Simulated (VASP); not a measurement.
All values below come from PBE GGA, VASP's PBE PAW potentials (set 64) (plane waves; VASP).

VASP input:

POSCAR:
```
ZrN
1
    0.0000000000     2.2900000000     2.2900000000
    2.2900000000     0.0000000000     2.2900000000
    2.2900000000     2.2900000000     0.0000000000
Zr N
1 1
Direct
  0.0000000000   0.0000000000   0.0000000000
  0.5000000000   0.5000000000   0.5000000000
```

**INCAR**
```
# general
SYSTEM   =  ZrN
PREC     =  Accurate
ENCUT    =  520   # plane-wave cut-off (eV)
LREAL    =  F   # projection in real space or not
LASPH    =  T   # aspherical one-centre terms
NELECT   =  16.9

# electronic loop
EDIFF    =  1E-6   # SCF stop (eV)
NELM     =  100
ALGO     =  Normal   # blocked Davidson
LMAXMIX  =  4   # l cut-off of mixed one-centre charges

# smearing
ISMEAR   =  0
SIGMA    =  0.05   # width (eV)

# functional
GGA      =  PE   # PBE

# ions
ISIF     =  2   # forces and stress, cell fixed

# output
LWAVE    =  F
LCHARG   =  F
```

File KPOINTS:
```
Automatic mesh
0
Gamma
12 12 12
0 0 0
```

POTCAR, in this order: Zr_sv N (PBE.64 set). Program: vasp_std.

Output

OSZICAR:
```
       N       E                     dE             d eps       ncg     rms          rms(c)
DAV:   1     0.130817924507E+03    0.13082E+03   -0.95391E+03  1728   0.140E+03
DAV:   2    -0.181392113862E+02   -0.14896E+03   -0.14098E+03  2068   0.371E+02
DAV:   3    -0.247749700854E+02   -0.66358E+01   -0.64740E+01  2384   0.762E+01
DAV:   4    -0.250527622513E+02   -0.27779E+00   -0.27394E+00  2364   0.139E+01
DAV:   5    -0.250575173229E+02   -0.47551E-02   -0.47545E-02  2340   0.171E+00    0.222E+01
DAV:   6    -0.216539200339E+02    0.34036E+01   -0.17398E+01  2104   0.337E+01    0.920E+00
DAV:   7    -0.215877324188E+02    0.66188E-01   -0.11510E+00  2240   0.861E+00    0.630E+00
DAV:   8    -0.215714166383E+02    0.16316E-01   -0.21131E-01  2036   0.425E+00    0.999E-01
DAV:   9    -0.215652718901E+02    0.61447E-02   -0.53777E-02  2260   0.152E+00    0.433E-01
DAV:  10    -0.215649796255E+02    0.29226E-03   -0.44491E-03  1996   0.742E-01    0.206E-01
DAV:  11    -0.215649666252E+02    0.13000E-04   -0.27321E-04  1968   0.204E-01    0.344E-02
DAV:  12    -0.215649630150E+02    0.36102E-05   -0.61812E-06  2456   0.264E-02    0.912E-03
DAV:  13    -0.215649631819E+02   -0.16683E-06   -0.53153E-07  1160   0.811E-03
   1 F= -.21564963E+02 E0= -.21564418E+02  d E =-.108981E-02
```

### OUTCAR
```
------------------------ aborting loop because EDIFF is reached ----------------------------------------
  FORCE on cell =-STRESS in cart. coord.  units (eV):
  Direction    XX          YY          ZZ          XY          YZ          ZX
  --------------------------------------------------------------------------------------
  Total       -0.8923671     -0.8923671     -0.8923671      0.0000000     -0.0000000     -0.0000000
  in kB      -59.5275075    -59.5275075    -59.5275075      0.0000000     -0.0000000     -0.0000000
  external PRESSURE =     -59.5275075 kB  Pullay stress =       0.0000000 kB
  volume of cell :       24.02
      direct lattice vectors                 reciprocal lattice vectors
     0.000000000  2.290000000  2.290000000    -0.218340611  0.218340611  0.218340611
     2.290000000  0.000000000  2.290000000     0.218340611 -0.218340611  0.218340611
     2.290000000  2.290000000  0.000000000     0.218340611  0.218340611 -0.218340611
  FREE ENERGIE OF THE ION-ELECTRON SYSTEM (eV)
  ---------------------------------------------------
  free  energy   TOTEN  =       -21.5649631819 eV

  energy  without entropy=      -21.5638733702  energy(sigma->0) =      -21.56441828
```
(Selected blocks of OUTCAR.)

### OUTCAR
```
 val. band max:       11.8434093457   @ k =   0.0833   0.0000   0.0000

 cond. band min:      11.8966931099   @ k =   0.5000   0.2500   0.0833


 Fermi energy:        11.8465945830

 k-point     1 :       0.0000    0.0000    0.0000
  band No.  band energies     occupation
      1     -37.6094      2.00000
      2     -15.2225      2.00000
      3     -15.2225      2.00000
      4     -15.2225      2.00000
      5      -4.2349      2.00000
      6       9.3813      2.00000
      7       9.3813      2.00000
      8       9.3813      2.00000
      9      11.6348      2.00000
     10      11.6348      2.00000
     11      11.6348      2.00000
     12      13.6096      0.00000

 k-point     2 :       0.0833    0.0000    0.0000
  band No.  band energies     occupation
      1     -37.6000      2.00000
      2     -15.3093      2.00000
      3     -15.2289      2.00000
      4     -15.2289      2.00000
      5      -4.0941      2.00000
      6       8.8040      2.00000
      7       8.9849      2.00000
      8       8.9849      2.00000
      9      11.8345      1.26701
     10      11.8434      1.07179
     11      11.8434      1.07179
     12      14.1193      0.00000

 k-point     3 :       0.1667    0.0000    0.0000
  band No.  band energies     occupation
      1     -37.5742      2.00000
      2     -15.5389      2.00000
      3     -15.2463      2.00000
      4     -15.2463      2.00000
      5      -3.7104      2.00000
      6       7.6387      2.00000
      7       8.2013      2.00000
      8       8.2013      2.00000
      9      12.1837      0.00000
     10      12.3634      0.00000
     11      12.3634      0.00000
     12      15.3134      0.00000

 k-point     4 :       0.2500    0.0000    0.0000
  band No.  band energies     occupation
      1     -37.5387      2.00000
      2     -15.8361      2.00000
      3     -15.2700      2.00000
      4     -15.2700      2.00000
      5      -3.1802      2.00000
      6       6.4188      2.00000
...
```

The cell is charged, with a uniform compensating background.

The compound is ZrN in the rock salt structure. The cell was not relaxed at this level. The run is one of a series of settings (ISMEAR = 0, NELECT = 16.9, SIGMA = 0.05 against the base run), some of them coarse on purpose. The electron count is odd and the run is not spin-polarised, which forces a metal.
